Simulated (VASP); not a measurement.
Method: PBEsol GGA, VASP's PBE PAW potentials (set 64) (plane waves; VASP 6.6.1). For the first row: Settings: 400 eV cut-off, 9×9×2 Γ-centred mesh, tetrahedra with Blöchl corrections, potentials Te Sb Ge_d.

```tsv
system	energy (eV/atom)
Ge2Sb2Te5 (relaxed from the Ge2Sb2Te5-Petrov structure, space group P-3m1)	-4.1587
Te (trig)	-3.5255
Sb (a7)	-4.5604
Ge (diamond)	-4.9367
```

The references are the elements' solids at the same level; no temperature or zero-point terms are added.     Spin-orbit coupling is left out.

Question: What is the formation energy per atom of Ge$_{2}$Sb$_{2}$Te$_{5}$ in the Petrov stacking?

Answer: The references average (5×(-3.5255) + 2×(-4.5604) + 2×(-4.9367))/9 = -4.0691 eV, so the formation energy is -4.1587 − (-4.0691) = -0.090 eV/atom.
